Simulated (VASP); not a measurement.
Data:

```xyz
2
Lattice="0.0000 2.5700 2.5700 2.5700 0.0000 2.5700 2.5700 2.5700 0.0000" Properties=species:S:1:pos:R:3 pbc="T T T"
Li     0.0000     0.0000     0.0000
Cl     2.5700     2.5700     2.5700
```

Level of theory: PBE GGA, VASP's PBE PAW potentials (set 64) (plane waves; VASP). Run with 600 eV cut-off, 8×8×8 Γ-centred mesh, Gaussian smearing of 0.050 eV, potentials Li_sv Cl.

Stress in GPa, positive for a compressed cell; the cube axes lie along x, y and z, and the ions stay on their sites.

```csv
strain,σxx,σyy,σzz
none,0.09,0.09,0.09
"εxx = -2.0 %, εyy = -2.0 %",1.82,1.82,1.01
"εxx = +1.5 %, εyy = +1.5 %",-0.93,-0.93,-0.55
εxx = +0.5 %,-0.17,-0.02,-0.02
```

Task: Fit C11 and C12 to these rows, and predict the stress for εxx = +3.0 %, εyy = +3.0 %, εzz = +3.0 %.

Result: Least squares on Δσ_i = −C11 ε_i − C12 (ε_j + ε_k) over all components shown gives C11 = 57 GPa and C12 = 22 GPa, and so σxx, σyy, σzz = -2.98, -2.98, -2.98 GPa. The run gave -2.29, -2.29, -2.29 GPa; the difference holds the non-linear terms and numerical noise.

Left out are shears, moved atoms, failed runs and, from the fit, strains over 2.5 %.

The compound is LiCl in the rock salt structure. The cell was not relaxed at this level.
